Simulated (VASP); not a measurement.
Calculation: PBE GGA, VASP's PBE PAW potentials (set 64) (plane waves; VASP).

A VASP calculation is set up with these files.

### POSCAR
```
IrO2
1
    4.5053100000     0.0000000000     0.0000000000
    0.0000000000     4.5053100000     0.0000000000
    0.0000000000     0.0000000000     3.1767100000
Ir O
2 4
Direct
  0.5011360000   0.4973770000   0.4934840000
  0.0089980000   0.0082930000  -0.0030980000
  0.6893210000   0.6931890000   0.0092370000
  0.3030650000   0.3087300000  -0.0059940000
  0.8095800000   0.1870180000   0.5063520000
  0.1879000000   0.8053930000   0.5000190000
```

**INCAR**
```
SYSTEM = IrO2
PREC = Accurate; ENCUT = 400; LREAL = F
LASPH = T
EDIFF = 1E-6; NELM = 100; ALGO = Normal
LMAXMIX = 6
ISMEAR = 0; SIGMA = 0.272
GGA = PE
ISIF = 2
LWAVE = F; LCHARG = F
```

**KPOINTS**
```
Automatic mesh
0
Gamma
7 7 10
0 0 0
```

POTCAR, in this order: Ir O (PBE.64 set). Program: vasp_std.

Output of the run:

### OSZICAR
```
       N       E                     dE             d eps       ncg     rms          rms(c)
DAV:   1     0.399475165003E+03    0.39948E+03   -0.18753E+04 12340   0.135E+03
DAV:   2    -0.161031277044E+01   -0.40109E+03   -0.39238E+03 12737   0.434E+02
DAV:   3    -0.484905242954E+02   -0.46880E+02   -0.45798E+02 17642   0.142E+02
DAV:   4    -0.500482951334E+02   -0.15578E+01   -0.15434E+01 15505   0.260E+01
DAV:   5    -0.500902164794E+02   -0.41921E-01   -0.41877E-01 16363   0.433E+00    0.500E+01
DAV:   6    -0.430243123145E+02    0.70659E+01   -0.50618E+01 18577   0.621E+01    0.231E+01
DAV:   7    -0.423656799601E+02    0.65863E+00   -0.64082E+00 18765   0.296E+01    0.151E+01
DAV:   8    -0.422739850543E+02    0.91695E-01   -0.97693E-01 20401   0.972E+00    0.229E+00
DAV:   9    -0.422465288259E+02    0.27456E-01   -0.36813E-01 20594   0.488E+00    0.990E-01
DAV:  10    -0.422414873896E+02    0.50414E-02   -0.32022E-02 20370   0.163E+00    0.363E-01
DAV:  11    -0.422407547976E+02    0.73259E-03   -0.15970E-03 15689   0.401E-01    0.224E-01
DAV:  12    -0.422401780634E+02    0.57673E-03   -0.27024E-03 15576   0.508E-01    0.813E-02
DAV:  13    -0.422401963150E+02   -0.18252E-04   -0.30622E-04 15324   0.134E-01    0.465E-02
DAV:  14    -0.422401978600E+02   -0.15450E-05   -0.39355E-05 15711   0.569E-02    0.274E-02
DAV:  15    -0.422401966261E+02    0.12340E-05   -0.16545E-05 16100   0.317E-02    0.863E-03
DAV:  16    -0.422401969590E+02   -0.33297E-06   -0.25880E-06  8860   0.130E-02
   1 F= -.42240197E+02 E0= -.42184242E+02  d E =-.111911E+00
```

**OUTCAR**
```
------------------------ aborting loop because EDIFF is reached ----------------------------------------
  FORCE on cell =-STRESS in cart. coord.  units (eV):
  Direction    XX          YY          ZZ          XY          YZ          ZX
  --------------------------------------------------------------------------------------
  Total        0.1607092      0.1625162      0.1660539      0.4394761     -0.7253720     -0.2167079
  in kB        3.9932297      4.0381305      4.1260324     10.9199064    -18.0237205     -5.3846610
  external PRESSURE =       4.0524642 kB  Pullay stress =       0.0000000 kB
  volume of cell :       64.48
      direct lattice vectors                 reciprocal lattice vectors
     4.505310000  0.000000000  0.000000000     0.221960309  0.000000000  0.000000000
     0.000000000  4.505310000  0.000000000     0.000000000  0.221960309  0.000000000
     0.000000000  0.000000000  3.176710000     0.000000000  0.000000000  0.314791089
  FREE ENERGIE OF THE ION-ELECTRON SYSTEM (eV)
  ---------------------------------------------------
  free  energy   TOTEN  =       -42.2401969590 eV

  energy  without entropy=      -42.1282861159  energy(sigma->0) =      -42.18424154
```
(Selected blocks of OUTCAR.)

At this cut-off the stress carries a Pulay error, which pulls relaxed volumes low.

The structure comes from a computed database's IrO2 entry; how it stands against other phases isn't given here. The cell was not relaxed at this level, atoms are displaced from their ideal sites.
